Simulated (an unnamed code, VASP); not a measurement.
# Cross-check of AlP between VASP and the unnamed code, part 2 of 2

One calculation is typed for both programs; each brings its own data sets. How far apart do they land? The cell is generated by rule, not measured, and may not be a known phase. Of the first pair: The cell is taken from a series of runs on this material, whose earlier steps may have relaxed, scaled, displaced or heated it; both programs get it as it stands.

VASP 6.6.1 and the unnamed code.

So far: Set-up; the unnamed code: relaxation of cell and atoms, PBE, pair 1; VASP: relaxation of cell and atoms, PBE, pair 1; Side by side.

## 5. VASP: relaxation of cell and atoms, PBE, pair 2

Level of this step: PBE; plane waves and PAW (Al, P); invented cell (VASP).

The relaxed volume is the usual yardstick between codes: in a stiff, nearly cubic crystal its relative difference is about their pressure difference at one cell divided by the bulk modulus. Its start cell is another than that of the pair before, and may be another structure of the material.

The input, INCAR:

```
SYSTEM = AlP
PREC = Accurate
ENCUT = 500
EDIFF = 1E-07
NELM = 120
ISMEAR = 1
SIGMA = 0.15
LREAL = .FALSE.
ALGO = Normal
GGA = PE
NBANDS = 14
LORBIT = 11
LWAVE = .FALSE.
LCHARG = .FALSE.
ISIF = 3
IBRION = 2
NSW = 80
EDIFFG = -0.005
LASPH = .TRUE.
GGA_COMPAT = .FALSE.
NELMIN = 4
EFERMI = MIDGAP
KPAR = 2
```

The input, POSCAR:

```
AlP
1.0
   -5.4075284651      0.0000000000      0.0000000000
    0.0000000000     -2.8136735908     -2.8136735908
    0.0000000000     -2.8136735908      2.8136735908
Al P
2 2
Direct
    0.0000000000      0.5000000000      0.5000000000
    0.0000000000      0.0000000000      0.0000000000
    0.2563152120      0.0000000000      0.4999998398
    0.7436844676      0.4999998398      0.0000000000
```

The input, KPOINTS:

```
Automatic mesh
0
Gamma
12 8 8
0 0 0
```

Potentials, in the order of the species: Al and P (PBE family, release 64).

The run is started by

```
mpirun -np 2 vasp_std
```

Numbers of over 12 decimals in the logs are rounded to 6 here.

The log of the run:

```text
[... set-up lines as in an earlier step ...]
 entering main loop
       N       E                     dE             d eps       ncg     rms          rms(c)
DAV:   1     0.384749419779E+02    0.38475E+02   -0.56132E+03  2940   0.863E+02
DAV:   2    -0.170523440918E+02   -0.55527E+02   -0.50346E+02  3906   0.139E+02
DAV:   3    -0.201962240791E+02   -0.31439E+01   -0.31156E+01  3978   0.329E+01
DAV:   4    -0.202495855835E+02   -0.53362E-01   -0.53667E-01  3546   0.534E+00
[...]
DAV:  12    -0.195029095322E+02   -0.35066E-05   -0.67617E-06  3714   0.173E-02    0.153E-02
DAV:  13    -0.195029177421E+02   -0.82099E-05   -0.12360E-05  3288   0.217E-02    0.384E-03
DAV:  14    -0.195029177446E+02   -0.25251E-08   -0.16598E-07  3364   0.294E-03
   1 F= -.19502918E+02 E0= -.19502957E+02  d E =-.195029E+02
[... from here on, the cycles between the ionic steps are left out ...]
   2 F= -.19504992E+02 E0= -.19505031E+02  d E =-.207397E-02
   3 F= -.19507901E+02 E0= -.19507944E+02  d E =-.498371E-02
   4 F= -.19509058E+02 E0= -.19509101E+02  d E =-.115632E-02
   6 F= -.19511918E+02 E0= -.19511965E+02  d E =-.401656E-02
   7 F= -.19512540E+02 E0= -.19512586E+02  d E =-.463864E-02
   8 F= -.19514356E+02 E0= -.19514403E+02  d E =-.181580E-02
   9 F= -.19519073E+02 E0= -.19519123E+02  d E =-.653317E-02
  10 F= -.19525656E+02 E0= -.19525707E+02  d E =-.131159E-01
  11 F= -.19530036E+02 E0= -.19530084E+02  d E =-.174956E-01
  12 F= -.19526413E+02 E0= -.19526461E+02  d E =0.362247E-02
  13 F= -.19530840E+02 E0= -.19530888E+02  d E =-.803791E-03
  14 F= -.19530937E+02 E0= -.19530985E+02  d E =-.975067E-04
 trial-energy change:   -0.000098  1 .order   -0.000097   -0.000171   -0.000024
 step:   2.0837(harm=  2.0890)  dis= 0.00095  next Energy=   -19.530939 (dE=-0.994E-04)
 reached required accuracy - stopping structural energy minimisation
```

Hardware: 2 MPI ranks of Intel Xeon Platinum 8259CL at 2.50GHz (Skylake/Cascade Lake), shared host.

Parts of OUTCAR (step 5):

```text
  Total        0.0091582     -0.0096223     -0.0096223      0.0000000      0.0000000      0.0000000
  in kB        0.1514423     -0.1591162     -0.1591162      0.0000000      0.0000000      0.0000000
  external PRESSURE =      -0.0555967 kB  Pullay stress =       0.0000000 kB

 POSITION                                       TOTAL-FORCE (eV/Angst)
 -----------------------------------------------------------------------------------
     -0.00000     -2.79893      0.00000         0.000000     -0.000000      0.000000
     -0.00000     -5.59785      0.00000        -0.000000     -0.000000      0.000000
     -1.40216     -4.19839     -1.39946         0.004059     -0.000000     -0.000000
     -4.78172     -1.39946     -1.39946        -0.004059      0.000000      0.000000
 -----------------------------------------------------------------------------------
    total drift:                               -0.000528     -0.000232      0.000000

  FREE ENERGIE OF THE ION-ELECTRON SYSTEM (eV)
  ---------------------------------------------------
  free  energy   TOTEN  =       -19.5309370211 eV

  energy  without entropy=      -19.5310822435  energy(sigma->0) =      -19.53098543

[... 1 part as in an earlier step ...]

[... 3 further parts left out ...]
[key lines of the parts left out:]
E-fermi :   3.6965
```

After so large a change of volume the plane waves of the start cell no longer fit, so the final stress carries a basis-set error. Methfessel-Paxton smearing is not meant for a cell with a gap.

## 6. The unnamed code: relaxation of cell and atoms, PBE, pair 2

Its own start cell and the same functional, mesh and smearing now go to the unnamed code, which takes its cutoff from its data sets.

The two relaxations start from unlike cells of this crystal, so only their ends are compared.

The input, input.yaml:

```yaml
crystal:
  lattice:
    - [-3.1209647278, 0.0, 0.0]
    - [0.0, -3.1209647278, -3.1209647278]
    - [0.0, -3.1209647278, 3.1209647278]
  atoms:
    - { symbol: Al, position: [0.0, 0.5, 0.5] }
    - { symbol: Al, position: [0.0, 0.0, 0.0] }
    - { symbol: P, position: [0.3077517523, 0.0, 0.5] }
    - { symbol: P, position: [0.6922482477, 0.5, 0.0] }
kpoints:
  mp_grid: { grid: [12, 8, 8] }
hamiltonian:
  xc: pbe
scf:
  occupations: { method: methfessel_paxton, width: 0.15 }
output:
  forces: true
  stress: true
  eigenvalues: true
relax:
  adjacent_minimum: "off"
  f_tol: 0.002
  max_steps: 120
  cell: { stress_tol: 0.03 }
```

The run is started by

```
dft run input.yaml --threads 4 --pin off --max-ram 7168MiB --backend cpu --events-out ev --progress --plain --runs-dir out
```

The log of the run:

```text
[...]
Crystal: 4 atoms, lattice volume = 60.799 Å³
Basis set: ecut = 420 eV, 1195 PW (Γ), exchange–correlation on 48×60×60 points (8 copies of the dense FFT grid, shifted against one another)
Bands: 12, of which v1, the nominal top of the filled ones, is band 8 counted from 1 (7 counted from 0)
Symmetry: 16 space group operations
[...]
k-points: 105 of 768
[...]
--- Relaxed structure (32 steps of the walk, 32 accepted, 5 SCFs on fresh bases) ---
[...]
cell:  # Å, volume = 98.5570 Å³
    - [-6.284227, 0, 0]
    - [0, -2.800289, -2.800289]
    - [0, -2.800289, 2.800289]
  atoms:
    - { symbol: Al, position: [-8.684831991434977e-19, 0.5, 0.5] }
    - { symbol: Al, position: [-8.684831991434982e-19, 0, 0] }
    - { symbol: P, position: [0.223122, 0.0, 0.5] }
    - { symbol: P, position: [0.776878, 0.5, 0.0] }
[key lines of the parts left out:]
SCF converged after 5 iterations
Free energy (F): -2587.650370 eV
Fermi energy:    3.546063 eV
P = ⅓ Tr σ = 0.0011 GPa (0.011 kbar)
```

The job ended after 65 s (4 threads of Arm Neoverse V2, shared host; peak memory 0.46 GiB).

## 7. Comparison

The two programs side by side:

```tsv
quantity	unnamed code	VASP	difference
volume (Å³)	98.56	96.89	+1.72 %
edge a after relaxation, in the typed setting (Å)	6.284	6.184	+1.62 %
edge b after relaxation, in the typed setting (Å)	3.960	3.958	+0.05 %
```

## 8. VASP: relaxation of cell and atoms, PBE, pair 3

The relaxed volume is the usual yardstick between codes: in a stiff, nearly cubic crystal its relative difference is about their pressure difference at one cell divided by the bulk modulus. This pair takes another cell of the material, with 8 atoms against 4 for the pair before.

Edit INCAR of step 5 so:

```diff
@@ -10,3 +10,3 @@
 GGA = PE
-NBANDS = 14
+NBANDS = 24
 LORBIT = 11
@@ -21,3 +21,2 @@
 NELMIN = 4
-EFERMI = MIDGAP
 KPAR = 2
```

The input, POSCAR:

```
AlP
1.0
    3.3057210000     -6.8517350000      0.0000000000
    3.3057210000      6.8517350000      0.0000000000
    0.0000000000      0.0000000000      2.8394440000
Al P
4 4
Direct
    0.2499999244      0.2499999244      0.0000000000
    0.7499999244      0.7499999244      0.0000000000
    0.4999999609      0.9999998879      0.0000000000
    0.9999998879      0.4999999609      0.0000000000
    0.8779209937      0.1220790063      0.7272120880
    0.3779209937      0.6220790063      0.2727879120
    0.1220790063      0.8779209937      0.2727879120
    0.6220790063      0.3779209937      0.7272120880
```

The input, KPOINTS:

```
Automatic mesh
0
Gamma
6 6 12
0 0 0
```

The run is started by

```
mpirun -np 2 vasp_std
```

The log of the run:

```text
[banner, memory and clock lines left out]
running    2 mpi-ranks, on    1 nodes
[...]
LDA part: xc-table for (Slater+PW92), standard interpolation
 POSCAR, INCAR and KPOINTS ok, starting setup
[...]
entering main loop
       N       E                     dE             d eps       ncg     rms          rms(c)
DAV:   1     0.774805758755E+02    0.77481E+02   -0.12260E+04  4368   0.109E+03
DAV:   2    -0.312266550658E+02   -0.10871E+03   -0.10235E+03  5640   0.157E+02
DAV:   3    -0.374441223258E+02   -0.62175E+01   -0.60988E+01  5792   0.361E+01
DAV:   4    -0.375274674209E+02   -0.83345E-01   -0.83259E-01  5136   0.512E+00
[...]
DAV:  12    -0.370244638434E+02    0.16715E-05   -0.36161E-06  5496   0.922E-03    0.170E-02
DAV:  13    -0.370244642931E+02   -0.44971E-06   -0.14860E-06  5520   0.533E-03    0.262E-03
DAV:  14    -0.370244642317E+02    0.61315E-07   -0.55661E-08  3400   0.131E-03
   1 F= -.37024464E+02 E0= -.37024894E+02  d E =-.370245E+02
[... from here on, the cycles between the ionic steps are left out ...]
   2 F= -.37027087E+02 E0= -.37027284E+02  d E =-.262245E-02
   3 F= -.37027716E+02 E0= -.37027686E+02  d E =-.325205E-02
   5 F= -.37030478E+02 E0= -.37031116E+02  d E =-.276167E-02
   6 F= -.37030835E+02 E0= -.37031152E+02  d E =-.311853E-02
   7 F= -.37032012E+02 E0= -.37032851E+02  d E =-.117726E-02
   8 F= -.37032084E+02 E0= -.37033032E+02  d E =-.124918E-02
   9 F= -.37032607E+02 E0= -.37033556E+02  d E =-.522527E-03
  10 F= -.37032868E+02 E0= -.37033820E+02  d E =-.784211E-03
  11 F= -.37033223E+02 E0= -.37034155E+02  d E =-.354486E-03
  12 F= -.37033671E+02 E0= -.37034532E+02  d E =-.802782E-03
  13 F= -.37033891E+02 E0= -.37034834E+02  d E =-.220220E-03
  14 F= -.37034275E+02 E0= -.37035406E+02  d E =-.603539E-03
  15 F= -.37034296E+02 E0= -.37035469E+02  d E =-.624977E-03
[...]
reached required accuracy - stopping structural energy minimisation
```

OUTCAR, selected parts (step 8):

```text
  Total        0.0398647     -0.0184687     -0.0134534      0.0000000      0.0000000      0.0000000
  in kB        0.4979229     -0.2306796     -0.1680368      0.0000000      0.0000000      0.0000000
  external PRESSURE =       0.0330688 kB  Pullay stress =       0.0000000 kB

 POSITION                                       TOTAL-FORCE (eV/Angst)
 -----------------------------------------------------------------------------------
      1.63555     -0.00000      2.89291        -0.000000     -0.000000      0.000000
      4.90664     -0.00000      2.89291         0.000000     -0.000000      0.000000
      4.90664      3.38883      2.89291        -0.000000      0.000000      0.000000
      4.90664     -3.38883      2.89291        -0.000000     -0.000000      0.000000
      3.27109     -5.11895      2.07974         0.000000      0.000910     -0.001667
      3.27109      1.65871      0.81317         0.000000      0.000910      0.001667
      3.27109      5.11895      0.81317         0.000000     -0.000910      0.001667
      3.27109     -1.65871      2.07974         0.000000     -0.000910     -0.001667
 -----------------------------------------------------------------------------------
    total drift:                               -0.000267      0.000036     -0.000001

  FREE ENERGIE OF THE ION-ELECTRON SYSTEM (eV)
  ---------------------------------------------------
  free  energy   TOTEN  =       -37.0342959693 eV

  energy  without entropy=      -37.0378146503  energy(sigma->0) =      -37.03546886

[... 1 part as in an earlier step ...]

[... 3 further parts left out ...]
[key lines of the parts left out:]
E-fermi :   8.3390
```

The run keeps the 8 symmetry operations of its start, so it cannot find a distortion of lower symmetry.

## 9. The unnamed code: relaxation of cell and atoms, PBE, pair 3

The same cell, functional, mesh and smearing now go to the unnamed code, which takes its cutoff from its data sets.

The cell is taken from a series of runs on this material, whose earlier steps may have relaxed, scaled, displaced or heated it; both programs get it as it stands.

The input, input.yaml:

```yaml
crystal:
  lattice:
    - [3.305720988, -6.8517353168, 0.0]
    - [3.305720988, 6.8517353168, 0.0]
    - [0.0, 0.0, 2.8394438989]
  atoms:
    - { symbol: Al, position: [0.25, 0.25, 0.0] }
    - { symbol: Al, position: [0.75, 0.75, 0.0] }
    - { symbol: Al, position: [0.5, 0.0, 0.0] }
    - { symbol: Al, position: [0.0, 0.5, 0.0] }
    - { symbol: P, position: [0.8779209959, 0.1220790041, 0.7272120315] }
    - { symbol: P, position: [0.3779209959, 0.6220790041, 0.2727879685] }
    - { symbol: P, position: [0.1220790041, 0.8779209959, 0.2727879685] }
    - { symbol: P, position: [0.6220790041, 0.3779209959, 0.7272120315] }
kpoints:
  mp_grid: { grid: [6, 6, 12] }
hamiltonian:
  xc: pbe
scf:
  occupations: { method: methfessel_paxton, width: 0.15 }
output:
  forces: true
  stress: true
  eigenvalues: true
relax:
  adjacent_minimum: "off"
  f_tol: 0.001
  max_steps: 60
  cell: { stress_tol: 0.01 }
```

The run is started by

```
dft run input.yaml --threads 4 --pin off --max-ram 7168MiB --backend cpu --events-out ev --progress --plain --runs-dir out
```

The log of the run:

```text
[...]
Crystal: 8 atoms, lattice volume = 128.626 Å³
Basis set: ecut = 420 eV, 2501 PW (Γ), exchange–correlation on 108×108×40 points (8 copies of the dense FFT grid, shifted against one another)
Bands: 24, of which v1, the nominal top of the filled ones, is band 16 counted from 1 (15 counted from 0)
Symmetry: 8 space group operations
[...]
k-points: 91 of 432
[...]
atoms:
    - { symbol: Al, position: [0.25, 0.25, 0] }
    - { symbol: Al, position: [0.750000, 0.750000, 0] }
    - { symbol: Al, position: [0.5, -5.551115123125783e-17, 0] }
    - { symbol: Al, position: [-5.551115123125783e-17, 0.5, 0] }
    - { symbol: P, position: [0.877614, 0.122386, 0.718888] }
    - { symbol: P, position: [0.377614, 0.622386, 0.281112] }
    - { symbol: P, position: [0.122386, 0.877614, 0.281112] }
    - { symbol: P, position: [0.622386, 0.377614, 0.718888] }
[key lines of the parts left out:]
SCF converged after 5 iterations
Free energy (F): -5173.308576 eV
Fermi energy:    8.921066 eV
P = ⅓ Tr σ = -0.0008 GPa (-0.008 kbar)
```

Run time: 61 s. Hardware: 4 threads of Arm Neoverse V2, shared host; peak memory 0.59 GiB.

## 10. Side by side

The two programs side by side:

```tsv
quantity	unnamed code	VASP	difference
volume (Å³)	128.40	128.27	+0.10 %
edge a after relaxation, in the typed setting (Å)	7.528	7.526	+0.03 %
edge c after relaxation, in the typed setting (Å)	2.894	2.893	+0.03 %
```

## 11. Outcome

| Item | Value |
| --- | --- |
| difference in volume (relaxation of cell and atoms, PBE, pair 1) | 0.24 % |
| difference in volume (relaxation of cell and atoms, PBE, pair 2) | 1.7 % |
| difference in volume (relaxation of cell and atoms, PBE, pair 3) | 0.10 % |

**Reading.** The difference in volume is 1.7 % (relaxation of cell and atoms, PBE, pair 2), beyond the 1.2 % picked in this series as the mark of a large difference, as far as the stopping tolerances let one tell. What causes the difference of the relaxation of cell and atoms, PBE, pair 2 pair stays open here. 5 further pairs of this series are not shown here. How closely two codes agree says nothing of how well the functional describes the real material.

[Lines on the potential files, build, host, timing and source positions are cut from VASP's logs without a mark.]

[Logs are printed without paths, hosts, clocks, repeated set-up lines and the standing remarks that a program may print on its own settings, such as how far it seeks lower states.]

[Hosts, paths, dates, database ids (printed as entryN), source tags and the programs' standing remarks are cut or masked in the printed files.]

[VASP runs that did not converge can be left out without a line of their own.]
